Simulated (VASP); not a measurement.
CsCaF3 (space group Pm-3m): the band gap from VASP (plane waves, PAW) at several levels of theory. Gaps are without spin-orbit coupling. Each level names its cell: its own relaxed one, PBE's, or the starting one. A gap is the smallest over the k-mesh and a band path; hybrids may have named points in place of the path, and GW has the mesh alone.

| level | band gap (eV) |
|---|---|
| PBEsol (own cell) | 7.04 |
| r2SCAN (own cell) | 7.99 |

The cell of the PBEsol (own cell) run:

```cif
data_CaCsF3
_chemical_formula_sum 'Cs1 Ca1 F3'
_space_group_name_H-M_alt 'P 1'
_space_group_IT_number 1
_cell_length_a 4.50060
_cell_length_b 4.50060
_cell_length_c 4.50060
_cell_angle_alpha 90.000
_cell_angle_beta 90.000
_cell_angle_gamma 90.000
loop_
_space_group_symop_operation_xyz
  'x, y, z'
loop_
_atom_site_label
_atom_site_type_symbol
_atom_site_fract_x
_atom_site_fract_y
_atom_site_fract_z
_atom_site_occupancy
Cs1 Cs 0.00000 0.00000 0.00000 1
Ca1 Ca 0.50000 0.50000 0.50000 1
F1 F 0.00000 0.50000 0.50000 1
F2 F 0.50000 0.00000 0.50000 1
F3 F 0.50000 0.50000 0.00000 1
```

Only levels that ran to the end are used. Left out are those held back, those with too coarse a band path, GW runs whose mesh misses a band edge, hybrids' fits of cells that aren't cubic and levels without matching references; a question may draw on a part of the rest.

The structure comes from a computed database's CsCaF3 entry (Pm-3m); how it stands against other phases isn't given here.
